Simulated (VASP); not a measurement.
Computed with PBE GGA, VASP's PBE PAW potentials (set 64) (plane waves; VASP).

The input files of a VASP run:

KPOINTS:
```
K-points
0
Gamma
 8 8 8
```

INCAR:
```
SYSTEM=Al3Sc
ISIF=2   ! forces and stress, cell fixed
PREC=Accurate
GGA=PE   ! PBE
ISMEAR=1   ! Methfessel-Paxton
ENCUT=480
LREAL=.FALSE.   ! projection in real space or not
NELM=100   ! most electronic steps
SIGMA=0.1
LASPH=.TRUE.   ! aspherical one-centre terms
LWAVE=.FALSE.
LMAXMIX=4   ! l cut-off of mixed one-centre charges
ALGO=Normal   ! blocked Davidson
LCHARG=.FALSE.
EDIFF=1E-7
```

### POSCAR
```
Al3Sc
8.2127160
  0.4999999727   0.0000000000   0.0000000000
  0.0000000000   0.4999999727   0.0000000000
  0.0000000000   0.0000000000   0.4999999727
Sc Al
1 3
Cartesian
  0.0000000000   0.0000000000   0.0000000000
  0.0060881199   0.2499999863   0.2499999863
  0.2499999863   0.0000000000   0.2499999863
  0.2499999863   0.2499999863   0.0000000000
```

POTCAR, in this order: Sc_sv Al (PBE.64 set). Program: vasp_std.

The run wrote:

### OSZICAR
```
       N       E                     dE             d eps       ncg     rms          rms(c)
DAV:   1     0.109475941337E+03    0.10948E+03   -0.80327E+03  2108   0.121E+03
DAV:   2    -0.126034403952E+02   -0.12208E+03   -0.12045E+03  2130   0.353E+02
DAV:   3    -0.201734449979E+02   -0.75700E+01   -0.72481E+01  3356   0.712E+01
DAV:   4    -0.203026794477E+02   -0.12923E+00   -0.12869E+00  2936   0.929E+00
DAV:   5    -0.203056165023E+02   -0.29371E-02   -0.29348E-02  3072   0.143E+00    0.870E+00
DAV:   6    -0.193658720002E+02    0.93974E+00   -0.48718E+00  3488   0.255E+01    0.307E+00
DAV:   7    -0.193164000062E+02    0.49472E-01   -0.97230E-02  2730   0.279E+00    0.179E+00
DAV:   8    -0.192921123373E+02    0.24288E-01   -0.41037E-02  3234   0.179E+00    0.234E-01
DAV:   9    -0.192918501447E+02    0.26219E-03   -0.30544E-03  2694   0.576E-01    0.101E-01
DAV:  10    -0.192917955888E+02    0.54556E-04   -0.20584E-04  3368   0.156E-01    0.634E-02
DAV:  11    -0.192917964857E+02   -0.89684E-06   -0.34997E-05  3178   0.511E-02    0.432E-02
DAV:  12    -0.192917879885E+02    0.84971E-05   -0.46421E-05  3438   0.812E-02    0.448E-03
DAV:  13    -0.192917879223E+02    0.66192E-07   -0.18457E-06  3246   0.157E-02    0.136E-03
DAV:  14    -0.192917879912E+02   -0.68815E-07   -0.38639E-07  2440   0.684E-03
   1 F= -.19291788E+02 E0= -.19291093E+02  d E =-.208593E-02
```

**OUTCAR**
```
------------------------ aborting loop because EDIFF is reached ----------------------------------------
  FORCE on cell =-STRESS in cart. coord.  units (eV):
  Direction    XX          YY          ZZ          XY          YZ          ZX
  --------------------------------------------------------------------------------------
  Total        0.0226701      0.0131806      0.0131806      0.0000000      0.0000000      0.0000000
  in kB        0.5245572      0.3049827      0.3049827      0.0000000      0.0000000      0.0000000
  external PRESSURE =       0.3781742 kB  Pullay stress =       0.0000000 kB
  volume of cell :       69.24
      direct lattice vectors                 reciprocal lattice vectors
     4.106357776  0.000000000  0.000000000     0.243524811  0.000000000  0.000000000
     0.000000000  4.106357776  0.000000000     0.000000000  0.243524811  0.000000000
     0.000000000  0.000000000  4.106357776     0.000000000  0.000000000  0.243524811
 POSITION                                       TOTAL-FORCE (eV/Angst)
 -----------------------------------------------------------------------------------
      0.00000      0.00000      0.00000         0.048918     -0.000000      0.000000
      0.05000      2.05318      2.05318        -0.227170      0.000000     -0.000000
      2.05318      0.00000      2.05318         0.089126      0.000000      0.000000
      2.05318      2.05318      0.00000         0.089126     -0.000000      0.000000
 -----------------------------------------------------------------------------------
    total drift:                               -0.000033     -0.000000      0.000000
  FREE ENERGIE OF THE ION-ELECTRON SYSTEM (eV)
  ---------------------------------------------------
  free  energy   TOTEN  =       -19.2917879912 eV

  energy  without entropy=      -19.2897020638  energy(sigma->0) =      -19.29109268
```
(Selected blocks of OUTCAR.)

OUTCAR:
```
 val. band max:        7.1652677814   @ k =   0.2500   0.1250   0.1250

 cond. band min:       7.1789687264   @ k =   0.5000   0.2500   0.2500


 Fermi energy:         7.1768474138

 k-point     1 :       0.0000    0.0000    0.0000
  band No.  band energies     occupation
      1     -41.8602      2.00000
      2     -20.5584      2.00000
      3     -20.5584      2.00000
      4     -20.5583      2.00000
      5      -2.8116      2.00000
      6       4.5495      2.00000
      7       4.5504      2.00000
      8       5.3389      2.00000
      9       5.3389      2.00000
     10       5.3441      2.00000
     11       8.4076     -0.00000
     12       8.4565     -0.00000
     13       8.4565     -0.00000
     14       8.4567     -0.00000

 k-point     2 :       0.1250    0.0000    0.0000
  band No.  band energies     occupation
      1     -41.8601      2.00000
      2     -20.5628      2.00000
      3     -20.5580      2.00000
      4     -20.5580      2.00000
      5      -2.6694      2.00000
      6       3.4917      2.00000
      7       4.6624      2.00000
      8       5.3584      2.00000
      9       5.3584      2.00000
     10       6.0411      2.00000
     11       8.3733     -0.00000
     12       8.3733     -0.00000
     13       8.5005     -0.00000
     14       8.9733     -0.00000

 k-point     3 :       0.0000    0.1250    0.0000
  band No.  band energies     occupation
      1     -41.8601      2.00000
      2     -20.5628      2.00000
      3     -20.5580      2.00000
      4     -20.5580      2.00000
      5      -2.6693      2.00000
      6       3.4889      2.00000
      7       4.6631      2.00000
      8       5.3588      2.00000
      9       5.3638      2.00000
     10       6.0388      2.00000
     11       8.3711     -0.00000
     12       8.3723     -0.00000
     13       8.5005     -0.00000
     14       8.9739     -0.00000

 k-point     4 :       0.2500    0.0000    0.0000
  band No.  band energies     occupation
...
```

The compound is Al3Sc in the L1_2 structure. This cell was strained or had an atom moved on purpose.
